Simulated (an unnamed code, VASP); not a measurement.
**Two plane-wave programs on Sr2YC6**

```
Sr Y C
1.0
     0.00000    3.83762    3.83762
     3.83762    0.00000    3.83762
     3.83762    3.83762    0.00000
Sr Y C
2 1 6
Direct
  0.75000 0.75000 0.75000
  0.25000 0.25000 0.25000
  0.00000 0.00000 0.00000
  0.65857 0.34143 0.34143
  0.34143 0.65857 0.34143
  0.34143 0.65857 0.65857
  0.65857 0.65857 0.34143
  0.34143 0.34143 0.65857
  0.65857 0.34143 0.65857
```

Change from the starting cell: species swapped into the Cs2ReCl6 type (Fm-3m, No. 225).

Alike in both runs: functional PBE; k mesh 8 × 8 × 8; occupations gaussian, width 0.1 eV; no spin polarisation.

The unnamed code relaxed the structure, and its values are those at the end. VASP's run is a single point on that final structure, the one shown.

|  | VASP | unnamed code |
| --- | --- | --- |
| version | VASP 6.6.1 | unnamed code |
| potentials or method | VASP PAW PBE potentials, release 64 (Sr_sv, Y_sv, C) | scalar-relativistic, plane waves, PAW |
| plane-wave cutoff (eV) | 520 | 420 |
| valence electrons in the cell | 55 | 55 |

|  | VASP | unnamed code | unnamed code less VASP |
| --- | --- | --- | --- |
| gap on the k mesh at the Fermi level (eV) | none | none | - |
| pressure (GPa) | 0.5 | 0.0 | -0.50 |
| rms of the force components (eV/Å) | 0.015 | 0.001 | -0.0135 |

A gap of «none» marks a metal or a gap that the smearing closes. The functional is the same, so the differences come from potentials, cutoffs and numerics.

How long it took:

- unnamed code: 33 s of wall time on 1 thread of an Arm Neoverse V1, started by `dft run input.yaml --threads 1 --pin off --max-ram 2048MiB --backend cpu --events-out ev --progress --plain --runs-dir out`.

Each time is that of a single run on a host shared with other jobs, which can slow it. The unnamed code's time covers its whole relaxation, of 4 steps. The unnamed code was a development build. These times show the scale of the cost.
